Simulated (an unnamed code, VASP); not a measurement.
# InGaAs2: VASP beside the unnamed code, part 2 of 2

Wanted: the spread between two codes on one cell, functional and k mesh. The cell is invented: As first built, before any earlier steps moved the atoms: ordered cell of the InGaAs line on the GaAs structure. It may not be a known or stable phase. The cell comes out of the VASP series on this material, whose earlier steps may have relaxed, scaled or displaced it; both programs get it as it stands.

VASP 6.6.1 and the unnamed code.

So far: The starting structure; VASP: relaxation of cell and atoms, LDA.

**3. The unnamed code: relaxation of cell and atoms, LDA**

Level of this step: the unnamed code beside VASP: Kohn-Sham DFT, plane waves, LDA (unnamed code).

The unnamed code runs on its default PAW (the set named soft_2) files.

The same cell, functional (in two slightly different forms), mesh and smearing now go to the unnamed code, which takes its cutoff from its data sets.

Contents of input.yaml:

```yaml
crystal:
  lattice:
    - [5.8539706416, 0.0, 0.0]
    - [0.0, 5.807363208, 0.0]
    - [0.0, 0.0, 5.807363208]
  atoms:
    - { symbol: In, position: [0.0, 0.0, 0.0] }
    - { symbol: In, position: [0.0, 0.5, 0.5] }
    - { symbol: As, position: [0.2698156771, 0.25, 0.25] }
    - { symbol: As, position: [0.2698156771, 0.75, 0.75] }
    - { symbol: As, position: [0.7301843229, 0.25, 0.75] }
    - { symbol: As, position: [0.7301843229, 0.75, 0.25] }
    - { symbol: Ga, position: [0.5, 0.0, 0.5] }
    - { symbol: Ga, position: [0.5, 0.5, 0.0] }
hamiltonian:
  xc: lda
  pseudopotentials: { kind: paw }
kpoints:
  mp_grid: { grid: [6, 6, 6] }
scf:
  occupations: { method: gaussian, width: 0.05 }
relax:
  f_tol: 0.01
  max_steps: 60
  cell: { stress_tol: 0.05 }
output:
  forces: true
  stress: true
```

On the command line:

```console
$ dft run input.yaml --threads 4 --pin off --max-ram 9216MiB --backend cpu --events-out ev --progress --plain --runs-dir out
```

Numbers of over 12 decimals in the logs are rounded to 6 here.

The log of the run:

```text
Engine: dft, x86_64-unknown-linux-gnu
Pseudopotentials: kind: paw
Pseudopotential: In, paw, valence charge 13, recommended cutoff 420 eV (normal), In.paw
Pseudopotential: As, paw, valence charge 15, recommended cutoff 420 eV (normal), As.paw
Pseudopotential: Ga, paw, valence charge 13, recommended cutoff 420 eV (normal), Ga.paw
Functional definition: SPW92
  exchange = slater_x
  correlation = pw_c
Crystal: 8 atoms, lattice volume = 197.428 Å³
Basis set: ecut = 420 eV, 3887 PW (Γ)
Bands: 68, of which v1, the nominal top of the filled ones, is band 56 counted from 1 (55 counted from 0)
Symmetry: 16 space group operations
Space group: P-4m2 (ITA 115), of the structure as read, at distance tolerance 5.8e-5 Å
k-points: 40 of 216 (time reversal used)
Non-local potential: In, projectors of the file, l = 0: 2, l = 1: 2, l = 2: 2, l = 3: 2
Non-local potential: As, projectors of the file, l = 0: 2, l = 1: 2, l = 2: 3, l = 3: 1
Non-local potential: Ga, projectors of the file, l = 0: 2, l = 1: 2, l = 2: 3, l = 3: 1
PAW form: soft (Blöchl's): semilocal exchange-correlation on the pseudo side does not see the compensation charge
PAW frozen core: In, regenerated for the run's functional, and the local potential with it (the file was generated under x = pbe(κ = 0.804, μ = 0.219515), c = pbe(β = 0.066725))
PAW frozen core: As, regenerated for the run's functional, and the local potential with it (the file was generated under x = pbe(κ = 0.804, μ = 0.219515), c = pbe(β = 0.066725))
PAW frozen core: Ga, regenerated for the run's functional, and the local potential with it (the file was generated under x = pbe(κ = 0.804, μ = 0.219515), c = pbe(β = 0.066725))
PAW one-centre angular grid: In, 590 points (default); XC on 64 Gauss nodes
PAW one-centre angular grid: As, 590 points (default); XC on 64 Gauss nodes
PAW one-centre angular grid: Ga, 590 points (default); XC on 64 Gauss nodes
Initial density: superposition of atomic densities (neutral atoms: chi_scale 0, normalization atom), corrected by the library's trained network
Initial wavefunctions: pseudopotential atomic-orbital guess
Functional: x = slater, c = lda
SCF iter   1: F=—  HF=-37424.945779 eV  |F-HF|=—  |Δ(HF+E_count)|=         —  Δρ=6.29e-3  dr2=5.65e-2  ethr=1.77e-3  ⟨swp⟩=6.6  Hψ=10569  notcnv=0  defer=12
preconditioner: auto → Resta (q_TF=auto, 2.482 Å⁻¹)  ε∞=3.5  [insulator: Δε(μ)=0.476 eV  Ē_g=14.276 eV  σ=0.050 eV  W_gap=0.50  n_scr=56 (ndim 8)  ℏωp=22.4 eV  f_vac=0.087  D(μ)=0.21/eV (n_scr^D=0)  ε∞_Penn≈3.5]
SCF iter   2: F=—  HF=-37424.926380 eV  |F-HF|=—  |Δ(HF+E_count)|=   1.94e-2  Δρ=3.04e-3  dr2=1.22e-2  ethr=5.05e-5  ⟨swp⟩=2.0  Hψ=4235  notcnv=0  defer=212
SCF iter   3: F=—  HF=-37424.923788 eV  |F-HF|=—  |Δ(HF+E_count)|=   2.59e-3  Δρ=6.37e-4  dr2=7.25e-4  ethr=1.09e-5  ⟨swp⟩=2.0  Hψ=3891  notcnv=0  defer=212
SCF iter   4: F=—  HF=-37424.923704 eV  |F-HF|=—  |Δ(HF+E_count)|=   8.41e-5  Δρ=2.67e-4  dr2=1.26e-4  ethr=6.48e-7  ⟨swp⟩=2.0  Hψ=4648  notcnv=0  defer=212
SCF iter   5: F=—  HF=-37424.923655 eV  |F-HF|=—  |Δ(HF+E_count)|=   4.91e-5  Δρ=9.57e-5  dr2=2.01e-5  ethr=1.12e-7  ⟨swp⟩=2.0  Hψ=3863  notcnv=0  defer=212
SCF iter   6: F=—  HF=-37424.923654 eV  |F-HF|=—  |Δ(HF+E_count)|=   7.66e-7  Δρ=2.57e-5  dr2=1.70e-6  ethr=1.79e-8  ⟨swp⟩=2.0  Hψ=3894  notcnv=0  defer=212
SCF iter   7: F=—  HF=-37424.923654 eV  |F-HF|=—  |Δ(HF+E_count)|=   2.36e-7  Δρ=8.33e-6  dr2=1.30e-7  ethr=1.51e-9  ⟨swp⟩=2.0  Hψ=4696  notcnv=0  defer=212
SCF iter   8: F=-37424.923654 eV  HF=-37424.923654 eV  |F-HF|=1.40e-9  |Δ(HF+E_count)|=   1.04e-8  Δρ=1.38e-6  dr2=3.80e-9  ethr=8.93e-11  ⟨swp⟩=4.0  Hψ=9587  notcnv=0
SCF 1 converged in 8 iterations: F = -37424.923654 eV  dr2 = 3.80e-9
  greatest PAW one-centre occupation: 0.999 electrons in one spin orbital (limit 2), on the As atom at site 3 (counted from 0), in its partial waves of l = 2
relax step   1: F+E_penalty+E_count = -37424.92365407 eV  Δ(F+E_penalty+E_count) = +0.000e0 eV  max|allowed force component| = 5.144e-4 eV/Å  Δτ_max = 0.0000 Å  P = -0.229 GPa  Ω = 197.428 Å³  (8 SCF iters, dr2 threshold 1.00e-7 eV, accepted)
[...]
relax step   2: F+E_penalty+E_count = -37424.92423021 eV  Δ(F+E_penalty+E_count) = -5.761e-4 eV  max|allowed force component| = 1.715e-2 eV/Å  Δτ_max = 0.0011 Å  P = +0.040 GPa  Ω = 196.635 Å³  energy of the carried Pulay correction = +1.427e-4 eV  (5 SCF iters, dr2 threshold 1.32e-7 eV, accepted)
[...]
relax step   3: F+E_penalty+E_count = -37424.92427269 eV  Δ(F+E_penalty+E_count) = -4.248e-5 eV  max|allowed force component| = 2.666e-3 eV/Å  Δτ_max = 0.0016 Å  P = +0.002 GPa  Ω = 196.731 Å³  energy of the carried Pulay correction = +1.254e-4 eV  (4 SCF iters, dr2 threshold 1.84e-8 eV, accepted)
[...]
relax step   4: F+E_penalty+E_count = -37424.92415037 eV  Δ(F+E_penalty+E_count) = +1.223e-4 eV  max|allowed force component| = 2.658e-3 eV/Å  Δτ_max = 0.0000 Å  P = +0.002 GPa  Ω = 196.731 Å³  stress off target by 2.73e-3 GPa  SCF on the basis re-selected at this cell (its energy is not comparable with the rows above)  (5 SCF iters)
basis re-selected at this cell: Δ(F+E_penalty+E_count) = +1.223e-4 eV, ΔP = -0.000 GPa vs the last step (what re-selecting the basis moved, of the pressure what is left beyond the Pulay correction that the steps carried, after the strain that the cell walked since its last selection, with what the two solves' SCF thresholds leave and, on support functions, any second-order correction that the steps lacked; it is no m [...]
SCF converged after 5 iterations
Free energy (F): -37424.924150 eV
Harris-Foulkes:  -37424.924150 eV  (|F-HF|=0.00e0)
Internal energy: -37424.923885 eV  (E = F + TS)
E sigma→0 (E₀):  -37424.924017 eV
Entropy (-TS):   -0.000266 eV (-0.033 meV/atom)
Fermi energy:    8.025944 eV
--- Per-component energies (eV) ---
  E_band       = -1266.131561
  E_kinetic    = 1138.833396
  E_local      = -14396.044985  (includes V_loc(G=0)·N_el)
  E_nonlocal   = -1067.116318
  E_hartree    = 7113.748588
  E_xc         = -881.709270
  E_vxc        = -639.329660  (∫ρ·V_xc dr)
  E_paw        = -18873.118578  (= ΣΔE_a)
  E_vpaw       = -529.971282  (= ΣTr[D̂ρ^β])
  E_aug_tail   = -0.000182  (compensation charges beyond the density's cutoff)
  E_ewald      = -10471.843488
  E_core_change = 12.326953  (= ΣΔE_core)
  E_smearing   = -0.000266  (= −TS)
  E_closure    = -0.000000  (closes the sum)
  Σ components = -37424.924150   (vs F -37424.924150, Δ=0.00e0)
--- Forces (eV/Å), atoms counted from 1 ---
  atom   1  In    -0.00000000     0.00000000     0.00000000
  atom   2  In    -0.00000000     0.00000000     0.00000000
  atom   3  As    -0.00265846    -0.00000000     0.00000000
  atom   4  As    -0.00265846     0.00000000    -0.00000000
  atom   5  As     0.00265846    -0.00000000     0.00000000
  atom   6  As     0.00265846    -0.00000000     0.00000000
  atom   7  Ga    -0.00000000    -0.00000000     0.00000000
  atom   8  Ga    -0.00000000    -0.00000000     0.00000000
  max |Σ_I F_I| component: 5.72e-17 eV/Å
--- Stress (GPa, compression-positive) ---
        0.002728      -0.000000       0.000000
       -0.000000       0.001303       0.000000
        0.000000       0.000000       0.001303
  P = ⅓ Tr σ = 0.0018 GPa (0.018 kbar)
--- Relaxed structure (3 steps of the walk, 3 accepted, 1 SCFs on fresh bases) ---
  F+E_penalty+E_count = -37424.92415037 eV   max|allowed force component| = 2.658e-3 eV/Å   (the final SCF, on the basis selected at the relaxed cell)
  cell:  # Å, volume = 196.7308 Å³
    - [5.847310, 1.9472968784388763e-19, 3.7960746063497073e-19]
    - [1.9317931262819435e-19, 5.800403, 0]
    - [3.765851479862053e-19, 0, 5.800403]
  atoms:
    - { symbol: In, position: [0, 0, 0] }
    - { symbol: In, position: [0, 0.500000, 0.500000] }
    - { symbol: As, position: [0.269912, 0.250000, 0.250000] }
    - { symbol: As, position: [0.269912, 0.750000, 0.750000] }
    - { symbol: As, position: [0.730088, 0.250000, 0.750000] }
    - { symbol: As, position: [0.730088, 0.750000, 0.250000] }
    - { symbol: Ga, position: [0.5, 0, 0.500000] }
    - { symbol: Ga, position: [0.5, 0.500000, 0] }
```

Wall time 29 s (4 threads of Intel Xeon Platinum 8375C at 2.90GHz (Ice Lake), shared host); peak memory 0.83 GiB.

**4. Comparison**

Known differences besides the PAW data sets themselves: the two LDA forms differ slightly; both relaxations stop at a tolerance, which leaves soft axes loose, and VASP keeps its plane-wave basis; the data sets hold 112 valence electrons in the unnamed code (default PAW (the set named soft_2) files) and 72 in VASP; the cutoff is 420 eV in the unnamed code and 500 eV in VASP; the unnamed code makes its cores anew for this functional, VASP keeps those of its LDA data sets; the unnamed code adds a Pulay correction to the stress that steers its cell, VASP none. Total energies have different zeros and are not compared.

Compared:

```
                                         quantity  unnamed   VASP  difference
                                      volume (Å³)  196.73  197.43     -0.35 %
edge a after relaxation, in the typed setting (Å)   5.847   5.854     -0.11 %
edge b after relaxation, in the typed setting (Å)   5.800   5.807     -0.12 %
```

The walks stopped with 0.00 GPa left in the unnamed code and -0.01 GPa in VASP; each walk ends within a tolerance, so the volume difference is uncertain by about these residues over the bulk modulus, most in soft cells.

**5. What came out**

```yaml
difference_in_volume_relaxation_of_cell_and_atoms_lda: -0.35 %
```

In words: The difference in volume is -0.35 % (relaxation of cell and atoms, LDA), within the 1.2 % picked in this series as the mark of a large difference, as far as the stopping tolerances let one tell. How closely two codes agree says nothing of how well the functional describes the real material.

[Lines on the potential files, build, host, timing and source positions are cut from VASP's logs without a mark.]

[Logs are printed without paths, hosts, clocks, repeated set-up lines and the standing remarks that a program may print on its own settings, such as how far it seeks lower states.]

[Hosts, paths, dates, database ids (printed as entryN), source tags and the programs' standing remarks are cut or masked in the printed files.]
